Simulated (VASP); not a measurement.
A convergence study with VASP on Pt3Ti (L1_2): a few settings are varied, all else stays as given below, so the limit is that of these other settings. The cell's lengths are 1 % over those of the tabulated start and one atom is moved, so it is off equilibrium.

```
Pt3Ti
1.0
    3.95920     0.00000     0.00000
    0.00000     3.95920     0.00000
    0.00000     0.00000     3.95920
Ti Pt
1 3
Direct
  0.00000   0.00000   0.00000
  0.00000   0.50000   0.50000
  0.50000   0.00000   0.50000
  0.51531   0.50000   0.00000
```

Method: PBE GGA, VASP's PBE PAW potentials (set 64) (plane waves; VASP 6.6.1). The last row used: 550 eV cut-off, 7×7×7 Γ-centred mesh, first-order Methfessel-Paxton smearing of 0.10 eV, potentials Ti_sv Pt.

```json
[
 {"setting": "ALGO = Normal, EDIFF = 1E-2", "E (eV/atom)": "-7.3832", "pressure (GPa)": "-2.92", "largest force (eV/Å)": "0.406", "electronic steps": "11"},
 {"setting": "ALGO = Normal, EDIFF = 1E-3", "E (eV/atom)": "-7.3826", "pressure (GPa)": "-1.99", "largest force (eV/Å)": "0.417", "electronic steps": "13"},
 {"setting": "ALGO = Normal, EDIFF = 1E-4", "E (eV/atom)": "-7.3826", "pressure (GPa)": "-2.02", "largest force (eV/Å)": "0.417", "electronic steps": "14"},
 {"setting": "ALGO = Normal, EDIFF = 1E-5", "E (eV/atom)": "-7.3826", "pressure (GPa)": "-2.12", "largest force (eV/Å)": "0.417", "electronic steps": "15"},
 {"setting": "ALGO = Normal, EDIFF = 1E-6", "E (eV/atom)": "-7.3826", "pressure (GPa)": "-2.08", "largest force (eV/Å)": "0.416", "electronic steps": "17"},
 {"setting": "ALGO = Normal, EDIFF = 1E-7", "E (eV/atom)": "-7.3826", "pressure (GPa)": "-2.08", "largest force (eV/Å)": "0.416", "electronic steps": "17"},
 {"setting": "ALGO = Normal, EDIFF = 1E-8", "E (eV/atom)": "-7.3826", "pressure (GPa)": "-2.07", "largest force (eV/Å)": "0.416", "electronic steps": "20"},
 {"setting": "ALGO = Normal, EDIFF = 1E-9", "E (eV/atom)": "-7.3826", "pressure (GPa)": "-2.07", "largest force (eV/Å)": "0.416", "electronic steps": "21"},
 {"setting": "ALGO = Fast, EDIFF = 1E-2", "E (eV/atom)": "-7.3843", "pressure (GPa)": "-5.51", "largest force (eV/Å)": "0.411", "electronic steps": "11"},
 {"setting": "ALGO = Fast, EDIFF = 1E-3", "E (eV/atom)": "-7.3825", "pressure (GPa)": "-2.13", "largest force (eV/Å)": "0.416", "electronic steps": "14"},
 {"setting": "ALGO = Fast, EDIFF = 1E-4", "E (eV/atom)": "-7.3826", "pressure (GPa)": "-2.13", "largest force (eV/Å)": "0.417", "electronic steps": "17"},
 {"setting": "ALGO = Fast, EDIFF = 1E-5", "E (eV/atom)": "-7.3826", "pressure (GPa)": "-2.11", "largest force (eV/Å)": "0.416", "electronic steps": "21"},
 {"setting": "ALGO = Fast, EDIFF = 1E-6", "E (eV/atom)": "-7.3826", "pressure (GPa)": "-2.06", "largest force (eV/Å)": "0.416", "electronic steps": "28"},
 {"setting": "ALGO = Fast, EDIFF = 1E-7", "E (eV/atom)": "-7.3826", "pressure (GPa)": "-2.08", "largest force (eV/Å)": "0.416", "electronic steps": "43"},
 {"setting": "ALGO = Fast, EDIFF = 1E-8", "E (eV/atom)": "-7.3826", "pressure (GPa)": "-2.06", "largest force (eV/Å)": "0.416", "electronic steps": "62"},
 {"setting": "ALGO = All, EDIFF = 1E-3", "E (eV/atom)": "-7.3822", "pressure (GPa)": "-2.01", "largest force (eV/Å)": "0.401", "electronic steps": "21"},
 {"setting": "ALGO = All, EDIFF = 1E-4", "E (eV/atom)": "-7.3825", "pressure (GPa)": "-2.13", "largest force (eV/Å)": "0.412", "electronic steps": "27"},
 {"setting": "ALGO = All, EDIFF = 1E-5", "E (eV/atom)": "-7.3826", "pressure (GPa)": "-2.07", "largest force (eV/Å)": "0.414", "electronic steps": "38"},
 {"setting": "ALGO = All, EDIFF = 1E-6", "E (eV/atom)": "-7.3826", "pressure (GPa)": "-2.07", "largest force (eV/Å)": "0.416", "electronic steps": "48"},
 {"setting": "ALGO = All, EDIFF = 1E-7", "E (eV/atom)": "-7.3826", "pressure (GPa)": "-2.07", "largest force (eV/Å)": "0.416", "electronic steps": "58"},
 {"setting": "ALGO = All, EDIFF = 1E-8", "E (eV/atom)": "-7.3826", "pressure (GPa)": "-2.07", "largest force (eV/Å)": "0.416", "electronic steps": "72"},
 {"setting": "ALGO = All, EDIFF = 1E-9", "E (eV/atom)": "-7.3826", "pressure (GPa)": "-2.07", "largest force (eV/Å)": "0.416", "electronic steps": "83"}
]
```

Left out are rungs that failed or repeat a setting and relaxations that didn't move; long series are thinned to 24 rows.

The compound is Pt3Ti in the L1_2 structure. The cell was not relaxed at this level, it is distorted from the ideal structure.
